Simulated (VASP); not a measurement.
OSZICAR of a VASP run on Ga$_{36}$S$_{36}$:

OSZICAR:
```
       N       E                     dE             d eps       ncg     rms          rms(c)
DAV:   1    -0.293775138377E+03   -0.29378E+03   -0.75880E-04   432   0.418E-02    0.510E-02
RMM:   2    -0.293775066990E+03    0.71386E-04   -0.21835E-04   423   0.179E-02    0.105E-02
RMM:   3    -0.293775063026E+03    0.39637E-05   -0.12961E-04   415   0.119E-02    0.928E-03
RMM:   4    -0.293775063235E+03   -0.20889E-06   -0.17579E-05   405   0.586E-03    0.724E-03
RMM:   5    -0.293775063074E+03    0.16109E-06   -0.22196E-06   266   0.249E-03
   1 F= -.29377506E+03 E0= -.29377506E+03  d E =-.105175E-15
```

### Question
Which electronic solver shows in the log?

### Answer
It is blocked Davidson (ALGO = Normal, or the opening steps of other solvers) and then RMM-DIIS (ALGO = Fast or VeryFast). The INCAR had ALGO = Fast.

### Question
Can the final energy be trusted as converged?

### Answer
The run converged. It stopped with EDIFF = 1E-6, NELM = 100 (PBE GGA, plane waves, VASP's PBE PAW potentials (set 64)). The supercell is sampled at Γ alone, which is coarse: total energies, pressure and levels can be off, energies of defects by several tenths of an eV.

The cell is a supercell, built from a database entry that may be metastable or hypothetical.
